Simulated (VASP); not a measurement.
These are PBE GGA, VASP's PBE PAW potentials (set 64) (plane waves; VASP 6.6.1) values and carry that method's errors.

VASP ran on this input.

**KPOINTS**
```
Automatic mesh
0
gamma
8 8 8
```

**INCAR**
```
ALGO  =  Normal
EDIFF  =  1E-7
ENCUT  =  600
GGA  =  PE
ISIF  =  2
ISMEAR  =  0
LASPH  =  .True.
LCHARG  =  .False.
LMAXMIX  =  6
LREAL  =  .False.
LWAVE  =  .False.
NELM  =  100
PREC  =  Accurate
SIGMA  =  0.05
SYSTEM  =  EuO
```

### POSCAR
```
EuO
1
    0.0062222106     2.4888842370     2.4888842370
    2.4951064476     0.0000000000     2.4951064476
    2.4888842370     2.4888842370     0.0062222106
Eu O
1 1
Direct
  0.0000000000   0.0000000000   0.0000000000
  0.5000000000   0.5000000000   0.5000000000
```

POTCAR, in this order: Eu_2 O (PBE.64 set). Program: vasp_std.

What VASP printed:

**OUTCAR**
```
 ion  position               nearest neighbor table
   1  0.000  0.000  0.000-   2 2.49   2 2.49   2 2.49   2 2.49   2 2.49   2 2.49
   2  0.500  0.500  0.500-   1 2.49   1 2.49   1 2.49   1 2.49   1 2.49   1 2.49
  LATTYP: Found a body centered orthorhombic cell.
 ALAT       =     3.5110143085
 B/A-ratio  =     1.0050125313
 C/A-ratio  =     1.4177579573
 Subroutine PRICEL returns:
 Original cell was already a primitive cell.
 Subroutine GETGRP returns: Found  8 space group operations
The static configuration has the point symmetry D_2h.
The dynamic configuration has the point symmetry D_2h.
 Subroutine INISYM returns: Found  8 space group operations
 Subroutine IBZKPT returns following result:
 Found     95 irreducible k-points:

 Following reciprocal coordinates:
            Coordinates               Weight
  0.000000  0.000000  0.000000      1.000000
  0.125000  0.000000  0.000000      4.000000
  0.250000  0.000000  0.000000      4.000000
  0.375000  0.000000  0.000000      4.000000
  0.500000  0.000000  0.000000      2.000000
  0.000000  0.125000  0.000000      4.000000
  0.125000  0.125000  0.000000      4.000000
  0.250000  0.125000 -0.000000      8.000000
  0.375000  0.125000  0.000000      8.000000
  0.500000  0.125000  0.000000      8.000000
 -0.375000  0.125000  0.000000      8.000000
 -0.250000  0.125000 -0.000000      8.000000
 -0.125000  0.125000  0.000000      8.000000
  0.000000  0.250000  0.000000      4.000000
  0.125000  0.250000  0.000000      8.000000
  0.250000  0.250000  0.000000      4.000000
  0.375000  0.250000  0.000000      8.000000
  0.500000  0.250000 -0.000000      8.000000
 -0.375000  0.250000  0.000000      8.000000
 -0.250000  0.250000  0.000000      8.000000
 -0.125000  0.250000 -0.000000      8.000000
 -0.000000  0.375000 -0.000000      4.000000
...
```

OSZICAR:
```
       N       E                     dE             d eps       ncg     rms          rms(c)
DAV:   1     0.101107678924E+03    0.10111E+03   -0.67532E+03  2146   0.136E+03
DAV:   2    -0.573237328743E+01   -0.10684E+03   -0.10111E+03  3089   0.342E+02
DAV:   3    -0.150025441636E+02   -0.92702E+01   -0.91061E+01  3270   0.102E+02
DAV:   4    -0.151504406678E+02   -0.14790E+00   -0.14760E+00  3312   0.114E+01
DAV:   5    -0.151514438574E+02   -0.10032E-02   -0.10026E-02  3137   0.755E-01    0.165E+01
DAV:   6    -0.133054441511E+02    0.18460E+01   -0.12997E+01  3330   0.300E+01    0.167E+01
DAV:   7    -0.132128480451E+02    0.92596E-01   -0.55179E-01  3224   0.711E+00    0.997E+00
DAV:   8    -0.132232645100E+02   -0.10416E-01   -0.81127E-02  3287   0.384E+00    0.567E-01
DAV:   9    -0.132230397840E+02    0.22473E-03   -0.27696E-03  2668   0.512E-01    0.128E-01
DAV:  10    -0.132234462269E+02   -0.40644E-03   -0.67468E-04  3107   0.306E-01    0.936E-02
DAV:  11    -0.132234504524E+02   -0.42255E-05   -0.39681E-05  3339   0.799E-02    0.341E-02
DAV:  12    -0.132234551822E+02   -0.47298E-05   -0.70940E-06  2345   0.248E-02    0.158E-03
DAV:  13    -0.132234553135E+02   -0.13130E-06   -0.14625E-07  2684   0.410E-03    0.903E-04
DAV:  14    -0.132234553808E+02   -0.67265E-07   -0.25866E-08  1437   0.213E-03
   1 F= -.13223455E+02 E0= -.13223455E+02  d E =-.798882E-15
```

OUTCAR:
```
------------------------ aborting loop because EDIFF is reached ----------------------------------------
  FORCE on cell =-STRESS in cart. coord.  units (eV):
  Direction    XX          YY          ZZ          XY          YZ          ZX
  --------------------------------------------------------------------------------------
  Total        0.0076253     -0.0120035      0.0076253      0.0000000      0.0000000     -0.0283262
  in kB        0.3962116     -0.6237041      0.3962116      0.0000000      0.0000000     -1.4718315
  external PRESSURE =       0.0562397 kB  Pullay stress =       0.0000000 kB
  volume of cell :       30.83
      direct lattice vectors                 reciprocal lattice vectors
     0.006222211  2.488884237  2.488884237    -0.201396724  0.200893233  0.201396724
     2.495106448  0.000000000  2.495106448     0.200392252 -0.200893233  0.200392252
     2.488884237  2.488884237  0.006222211     0.201396724  0.200893233 -0.201396724
  FREE ENERGIE OF THE ION-ELECTRON SYSTEM (eV)
  ---------------------------------------------------
  free  energy   TOTEN  =       -13.2234553808 eV

  energy  without entropy=      -13.2234553808  energy(sigma->0) =      -13.22345538
```
(Selected blocks of OUTCAR.)

The 4f electrons are frozen in the core of the lanthanide potential, so 4f levels, which can set the real gap, and their magnetism are missing.

The compound is EuO in the rock salt structure. This cell was strained or had an atom moved on purpose.
